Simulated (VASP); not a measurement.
Computed with PBEsol GGA, VASP's PBE PAW potentials (set 64) (plane waves; VASP).

A VASP calculation is set up with these files.

### POSCAR
```
InAs
1.0
  0.0000000000   2.8701142185   2.8701142185
  2.8701142185   0.0000000000   2.8701142185
  2.8701142185   2.8701142185   0.0000000000
In As
1 1
Cartesian
  0.0000000000   0.0000000000   0.0000000000
  1.4350571092   1.4350571092   1.4350571092
```

INCAR:
```
ALGO=Normal
EDIFF=1E-7
EDIFFG=-0.01
ENCUT=480
GGA=PS
IBRION=2
ISIF=3
ISMEAR=1
LASPH=.True.
LCHARG=.False.
LMAXMIX=4
LREAL=.False.
LWAVE=.False.
NELM=100
NSW=40
PREC=Accurate
PSTRESS=150
SIGMA=0.1
SYSTEM=InAs
```

### KPOINTS
```
Automatic mesh
0
Gamma
10 10 10
0 0 0
```

POTCAR, in this order: In_d As (PBE.64 set). Program: vasp_std.

The run wrote:

### OSZICAR
```
       N       E                     dE             d eps       ncg     rms          rms(c)
DAV:   1     0.111039897810E+03    0.11104E+03   -0.83058E+03  1235   0.149E+03
DAV:   2    -0.759234865310E+00   -0.11180E+03   -0.10831E+03  1252   0.325E+02
DAV:   3    -0.830381907148E+01   -0.75446E+01   -0.74982E+01  1622   0.901E+01
DAV:   4    -0.848411328310E+01   -0.18029E+00   -0.18020E+00  1414   0.149E+01
DAV:   5    -0.849200101168E+01   -0.78877E-02   -0.78875E-02  1742   0.278E+00    0.588E+00
DAV:   6    -0.817555594185E+01    0.31645E+00   -0.48745E-01  1820   0.165E+01    0.322E+00
DAV:   7    -0.812574601153E+01    0.49810E-01   -0.18999E-01  1751   0.562E+00    0.730E-01
DAV:   8    -0.812371188089E+01    0.20341E-02   -0.20563E-02  1529   0.219E+00    0.365E-01
DAV:   9    -0.812381638996E+01   -0.10451E-03   -0.12949E-03  1506   0.371E-01    0.188E-01
DAV:  10    -0.812388088445E+01   -0.64494E-04   -0.22136E-04  1751   0.330E-01    0.930E-02
DAV:  11    -0.812389641487E+01   -0.15530E-04   -0.81585E-05  1652   0.193E-01    0.528E-02
DAV:  12    -0.812389365904E+01    0.27558E-05   -0.12196E-05  1524   0.534E-02    0.815E-03
DAV:  13    -0.812389361899E+01    0.40047E-07   -0.20910E-06  1502   0.969E-03    0.250E-03
DAV:  14    -0.812389340235E+01    0.21664E-06   -0.90094E-08   949   0.277E-03    0.187E-03
DAV:  15    -0.812389344634E+01   -0.43990E-07   -0.16871E-08   691   0.252E-03
   1 F= -.36969068E+01 E0= -.36969154E+01  d E =-.369691E+01
```

OUTCAR:
```
------------------------ aborting loop because EDIFF is reached ----------------------------------------
  FORCE on cell =-STRESS in cart. coord.  units (eV):
  Direction    XX          YY          ZZ          XY          YZ          ZX
  --------------------------------------------------------------------------------------
  Total        4.4336003      4.4336003      4.4336003      0.0000000     -0.0000000      0.0000000
  in kB      150.2240918    150.2240918    150.2240918      0.0000000     -0.0000000      0.0000000
  external PRESSURE =       0.2240918 kB  Pullay stress =     150.0000000 kB
  volume of cell :       47.29
      direct lattice vectors                 reciprocal lattice vectors
     0.000000000  2.870114218  2.870114218    -0.174209095  0.174209095  0.174209095
     2.870114218  0.000000000  2.870114218     0.174209095 -0.174209095  0.174209095
     2.870114218  2.870114218  0.000000000     0.174209095  0.174209095 -0.174209095
  FREE ENERGIE OF THE ION-ELECTRON SYSTEM (eV)
  ---------------------------------------------------
  free  energy   TOTEN  =        -8.1238934463 eV

  energy  without entropy=       -8.1239191955  energy(sigma->0) =       -8.12390203
  enthalpy is  TOTEN    =        -3.6969067910 eV   P V=        4.4269866554

 reached required accuracy - stopping structural energy minimisation
```
(Selected blocks of OUTCAR.)

The compound is InAs in the zinc blende structure. It was relaxed first under an external pressure of 15 GPa. Real InAs has already turned into a denser, rocksalt-type phase at this pressure, so the zinc blende cell here is a metastable one that the relaxation keeps by symmetry.
